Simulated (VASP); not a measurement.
All values below come from revPBE GGA, VASP's PBE PAW potentials (set 64) (plane waves; VASP).

A VASP calculation is set up with these files.

File KPOINTS:
```
Automatic mesh
0
Gamma
5 5 5
0 0 0.5
```

INCAR:
```
SYSTEM = VBiO4
PREC = Accurate; ENCUT = 400; LREAL = .False.
LASPH = .True.
EDIFF = 1E-6; NELM = 100; ALGO = Normal
LMAXMIX = 4
ISMEAR = -1; SIGMA = 0.02
GGA = RE
ISIF = 2
LWAVE = .False.; LCHARG = .False.
```

File POSCAR:
```
VBiO4
1
   -2.5451760000     2.5451760000     5.7601290000
    2.5451760000    -2.5451760000     5.7601290000
    2.5451760000     2.5451760000    -5.7601290000
V Bi O
2 2 8
Direct
  0.5000000000   0.5000000000   0.0000000000
  0.2500000000   0.7500000000   0.5000000000
  0.0000000000   0.0000000000   0.0000000000
  0.7500000000   0.2500000000   0.5000000000
  0.1708500000   0.5619000000   0.8910100000
  0.3119000000   0.9208900000   0.8910500000
  0.6708900000   0.2798400000   0.1089900000
  0.0298400000   0.4208500000   0.1089500000
  0.5791500000   0.6881000000   0.6089900000
  0.4381000000   0.3291100000   0.6089500000
  0.0791100000   0.9701600000   0.3910100000
  0.7201600000   0.8291500000   0.3910500000
```

POTCAR, in this order: V_sv Bi_d O (PBE.64 set). Program: vasp_std.

The run wrote:

OSZICAR:
```
       N       E                     dE             d eps       ncg     rms          rms(c)
DAV:   1     0.142930455078E+04    0.14293E+04   -0.48184E+04  4908   0.167E+03
DAV:   2     0.141319624698E+03   -0.12880E+04   -0.12366E+04  5144   0.541E+02
DAV:   3    -0.944208148158E+02   -0.23574E+03   -0.22492E+03  5820   0.225E+02
DAV:   4    -0.109547934917E+03   -0.15127E+02   -0.15055E+02  5258   0.627E+01
DAV:   5    -0.110298704970E+03   -0.75077E+00   -0.74951E+00  7036   0.138E+01    0.711E+01
DAV:   6    -0.961964873440E+02    0.14102E+02   -0.23823E+02  7198   0.104E+02    0.415E+01
DAV:   7    -0.895635364620E+02    0.66330E+01   -0.16640E+02  6336   0.101E+02    0.319E+01
DAV:   8    -0.877564266518E+02    0.18071E+01   -0.26260E+01  6380   0.219E+01    0.202E+01
DAV:   9    -0.847481827602E+02    0.30082E+01   -0.81759E+00  6644   0.179E+01    0.351E+00
DAV:  10    -0.847796532169E+02   -0.31470E-01   -0.91765E-01  6532   0.489E+00    0.295E+00
DAV:  11    -0.848395500847E+02   -0.59897E-01   -0.42981E-01  5820   0.557E+00    0.377E+00
DAV:  12    -0.847671570405E+02    0.72393E-01   -0.17956E-01  5534   0.381E+00    0.269E-01
DAV:  13    -0.847676327449E+02   -0.47570E-03   -0.10859E-02  6696   0.579E-01    0.175E-01
DAV:  14    -0.847678861632E+02   -0.25342E-03   -0.82465E-04  5992   0.188E-01    0.145E-01
DAV:  15    -0.847677962115E+02    0.89952E-04   -0.56733E-04  5448   0.225E-01    0.498E-02
DAV:  16    -0.847677905512E+02    0.56603E-05   -0.57904E-05  5478   0.456E-02    0.159E-02
DAV:  17    -0.847677867898E+02    0.37614E-05   -0.11072E-05  5432   0.296E-02    0.913E-03
DAV:  18    -0.847677865507E+02    0.23914E-06   -0.18704E-06  3844   0.839E-03
   1 F= -.84767787E+02 E0= -.84767787E+02  d E =-.579899E-14
```

File OUTCAR:
```
------------------------ aborting loop because EDIFF is reached ----------------------------------------
  FORCE on cell =-STRESS in cart. coord.  units (eV):
  Direction    XX          YY          ZZ          XY          YZ          ZX
  --------------------------------------------------------------------------------------
  Total        5.6490196      5.6490196      5.4076622      0.0000006      0.0000000      0.0000000
  in kB       60.6395297     60.6395297     58.0486731      0.0000061      0.0000000      0.0000000
  external PRESSURE =      59.7759109 kB  Pullay stress =       0.0000000 kB
  volume of cell :      149.25
      direct lattice vectors                 reciprocal lattice vectors
    -2.545176000  2.545176000  5.760129000     0.000000000  0.196450069  0.086803612
     2.545176000 -2.545176000  5.760129000     0.196450069  0.000000000  0.086803612
     2.545176000  2.545176000 -5.760129000     0.196450069  0.196450069  0.000000000
 POSITION                                       TOTAL-FORCE (eV/Angst)
 -----------------------------------------------------------------------------------
      0.00000      0.00000      5.76013        -0.000000      0.000000      0.000000
      2.54518     -0.00000      2.88006        -0.000000      0.000000      0.000000
      0.00000      0.00000      0.00000        -0.000000      0.000000      0.000000
     -0.00000      2.54518      2.88006        -0.000000      0.000000      0.000000
      3.26307      1.27249     -0.91160         0.121001     -0.217376     -0.225559
      3.81787      0.71789      1.96847         0.217376      0.121001     -0.225559
     -0.71789      1.27269      4.84853        -0.121001      0.217376     -0.225559
      1.27249     -0.71789      1.96847        -0.217376     -0.121001     -0.225559
      1.82728      1.27269      3.79166        -0.121001      0.217376      0.225559
      1.27249      1.82728      0.91160        -0.217376     -0.121001      0.225559
      3.26307     -1.27269      3.79166         0.121001     -0.217376      0.225559
      1.27269      0.71789      6.67173         0.217376      0.121001      0.225559
 -----------------------------------------------------------------------------------
    total drift:                                0.000000     -0.000000      0.000000
  FREE ENERGIE OF THE ION-ELECTRON SYSTEM (eV)
  ---------------------------------------------------
  free  energy   TOTEN  =       -84.7677865507 eV

  energy  without entropy=      -84.7677865507  energy(sigma->0) =      -84.76778655
```
(Selected blocks of OUTCAR.)

At this cut-off the stress carries a Pulay error, which pulls relaxed volumes low.

The structure is the tetragonal (I4_1/a) form of BiVO4 from a computed database, with its cell rescaled; how it stands against other phases isn't given here. The cell was not relaxed at this level, and the positive pressure shows that it is compressed. The run is one of a series of settings (KPOINTS 5×5×5 Γ-centred mesh shifted by (0, 0, 0.5) against the base run), some of them coarse on purpose. The run is not spin-polarised, so no magnetic state was tried.
